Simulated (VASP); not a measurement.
These are HSE06 screened hybrid, VASP's PBE PAW potentials (set 64) (plane waves; VASP 6.6.1) values and carry that method's errors.

VASP input:

### POSCAR
```
FeGa35N36
1
    4.8683178924    -8.4321738171     0.0000000000
    4.8683178924     8.4321738171     0.0000000000
    0.0000000000     0.0000000000    10.5562839808
Ga N Fe
35 36 1
Direct
  0.2220975656   0.1109883627   0.2498772082
  0.1109984108   0.2221415021   0.9997729972
  0.2219198222   0.1106764832   0.7499915632
  0.1111744655   0.2220967962   0.5001441528
  0.2220346773   0.4443444302   0.2503428951
  0.1108970153   0.5553833835   0.9999082097
  0.2220956115   0.4441982227   0.7495321716
  0.1111840953   0.5555097920   0.5002256013
  0.2221725923   0.7777440230   0.2500120179
  0.1110122359   0.8886975497   0.9998414788
  0.2220286359   0.7774757050   0.7500877541
  0.1108458011   0.8886283845   0.4997345537
  0.5553378982   0.1109241994   0.2502469631
  0.4443339033   0.2221196358   0.9997708700
  0.5554196874   0.1107409826   0.7501895116
  0.4440298630   0.2220384712   0.5001668796
  0.5551916444   0.4442608782   0.2503637547
  0.4442244410   0.5554020901   0.9995590545
  0.5549963542   0.4439999468   0.7495761639
  0.5554241696   0.7775248434   0.2503624587
  0.4444030211   0.8887526881   0.9999103794
  0.5551092878   0.7770109906   0.7495556882
  0.4439997984   0.8881037308   0.5002279103
  0.8888535453   0.1110290523   0.2501351886
  0.7776870052   0.2221356374   0.0001810502
  0.8885793863   0.1108136564   0.7499926096
  0.7775312959   0.2219478816   0.4998861072
  0.8886883281   0.4444531461   0.2502773785
  0.7775070219   0.5553411555   0.9999520351
  0.8884493642   0.4440669844   0.7501447067
  0.7771789791   0.5553213764   0.5002327178
  0.8886490422   0.7776693144   0.2500300404
  0.7775649739   0.8887638949   0.9997373215
  0.8886241994   0.7774062330   0.7501451311
  0.7772198984   0.8881427850   0.5002412727
  0.2219194292   0.1108389151   0.4381637401
  0.1109830876   0.2221219466   0.1882352078
  0.2220432197   0.1108813586   0.9383135110
  0.1107801796   0.2217503813   0.6883836721
  0.2211848744   0.4438123764   0.4386448772
  0.1108572243   0.5554382369   0.1884179162
  0.2218421541   0.4442496478   0.9380667179
  0.1106631710   0.5552710565   0.6885060187
  0.2219977240   0.7774619252   0.4382793931
  0.1108302056   0.8886852385   0.1882383998
  0.2221187709   0.7776113669   0.9383810990
  0.1108261888   0.8884604971   0.6882838282
  0.5550420267   0.1106468912   0.4386235418
  0.4443350173   0.2220772960   0.1882888725
  0.5554953049   0.1109758227   0.9384923099
  0.4440952568   0.2215920617   0.6884510885
  0.5554705237   0.4437815481   0.4386823330
  0.4442053952   0.5553812186   0.1881086800
  0.5554468568   0.4442280385   0.9381072631
  0.4440355759   0.5550456869   0.6873032434
  0.5555410918   0.7779360498   0.4386230702
  0.4444184017   0.8887629644   0.1883987303
  0.5554930020   0.7777077315   0.9381014067
  0.4442122822   0.8885929112   0.6884691090
  0.8886807082   0.1106422593   0.4385055057
  0.7776700004   0.2221700656   0.1886064813
  0.8887556446   0.1110196775   0.9383383729
  0.7775137218   0.2219293220   0.6882638475
  0.8886723122   0.4443738735   0.4385838933
  0.7774881367   0.5554475875   0.1884251153
  0.8886905468   0.4442946771   0.9384771074
  0.7774468707   0.5552313812   0.6885024249
  0.8884957408   0.7774220537   0.4382797439
  0.7775960200   0.8888522071   0.1882531496
  0.8887690054   0.7776189116   0.9384492599
  0.7775525125   0.8885524116   0.6885126266
  0.4439977787   0.5550911953   0.4998366451
```

### INCAR
```
ISPIN  =  2
PREC  =  Normal
AEXX  =  0.25
PRECFOCK  =  Fast
HFSCREEN  =  0.2   ! 1/Angstrom
GGA  =  PE   ! PBE
NELECT  =  294.0
ALGO  =  Normal
LREAL  =  Auto   ! projection in real space or not
LMAXMIX  =  4   ! l cut-off of mixed one-centre charges
ISIF  =  0
LWAVE  =  .FALSE.
MAGMOM  =  0.0 0.0 0.0 0.0 0.0 0.0 0.0 0.0 0.0 0.0 0.0 0.0 0.0 0.0 0.0 0.0 0.0 0.0 0.0 0.0 0.0 0.0 0.0 0.0 0.0 0.0 0.0 0.0 0.0 0.0 0.0 0.0 0.0 0.0 0.0 0.0 0.0 0.0 0.0 0.0 0.0 0.0 0.0 0.0 0.0 0.0 0.0 0.0 0.0 0.0 0.0 0.0 0.0 0.0 0.0 0.0 0.0 0.0 0.0 0.0 0.0 0.0 0.0 0.0 0.0 0.0 0.0 0.0 0.0 0.0 0.0 3.0
SYSTEM  =  FeGa35N36
ISMEAR  =  0   ! Gaussian
LCHARG  =  .FALSE.
LORBIT  =  10
SIGMA  =  0.05
ENCUT  =  400   ! plane-wave cut-off (eV)
NELM  =  50   ! most electronic steps
EDIFF  =  1E-5   ! SCF stop (eV)
LASPH  =  .TRUE.
ISYM  =  0
LHFCALC  =  .TRUE.
NELMIN  =  4
```

### KPOINTS
```
Automatic
0
G
1 1 1
0 0 0
```

POTCAR, in this order: Ga N Fe (PBE.64 set). Program: vasp_gam. Read from the step before: WAVECAR.

Problem. What will the output report for the number of irreducible k-points (NKPTS), largest plane-wave count, FFT grid (NGX, NGY, NGZ)?

Solution. 
The number of irreducible k-points (NKPTS) comes out as 1 and the largest plane-wave count comes out as 7908. The FFT grid (NGX, NGY, NGZ) is 48 × 48 × 54.

The cell is a supercell with a defect, built from GaN (wurtzite): Fe_Ga, charge -1. The cell's shape comes from a PBE relaxation.
